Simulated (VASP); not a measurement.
Level of theory: PBE GGA, VASP's PBE PAW potentials (set 64) (plane waves; VASP).

VASP input:

**INCAR**
```
ALGO = Normal
EDIFF = 1E-6
EDIFFG = -0.02
ENCUT = 520
GGA = PE
IBRION = 2
ISIF = 3
ISMEAR = 0
LASPH = .TRUE.
LCHARG = .FALSE.
LREAL = .FALSE.
LWAVE = .FALSE.
NELM = 100
NSW = 60
PREC = Accurate
SIGMA = 0.05
SYSTEM = Be2C
```

### POSCAR
```
Be2C
1.0
  0.0000000000   2.1645254480   2.1645254480
  2.1645254480   0.0000000000   2.1645254480
  2.1645254480   2.1645254480   0.0000000000
Be C
2 1
Direct
  0.2500000000   0.2500000000   0.2500000000
  0.7500000000   0.7500000000   0.7500000000
  1.0000000000   1.0000000000   1.0000000000
```

File KPOINTS:
```
Automatic mesh
0
Gamma
8 8 8
0 0 0
```

POTCAR, in this order: Be C (PBE.64 set). Program: vasp_std.

Problem. Predict the energy per atom (σ→0), band gap (on the k-mesh).

Solution. 
The energy per atom (σ→0) is -5.818 eV/atom and the band gap (on the k-mesh) comes out as 1.16 eV.

### OSZICAR
```
...
DAV:   6    -0.175205536022E+02    0.10405E+01   -0.41533E+00   520   0.115E+01    0.215E+00
DAV:   7    -0.174644219933E+02    0.56132E-01   -0.15017E-01   608   0.314E+00    0.125E+00
DAV:   8    -0.174551911288E+02    0.92309E-02   -0.99936E-03   488   0.151E+00    0.142E-01
DAV:   9    -0.174552339359E+02   -0.42807E-04   -0.54824E-05   776   0.705E-02    0.113E-01
DAV:  10    -0.174552800409E+02   -0.46105E-04   -0.11415E-04   512   0.989E-02    0.103E-02
DAV:  11    -0.174552773789E+02    0.26619E-05   -0.31231E-05   576   0.316E-02    0.319E-03
DAV:  12    -0.174552771238E+02    0.25507E-06   -0.14506E-06   360   0.963E-03
   1 F= -.17455277E+02 E0= -.17455277E+02  d E =-.174553E+02
```

The compound is Be2C in the antifluorite structure. It was relaxed first. The start is the result of an earlier pass.
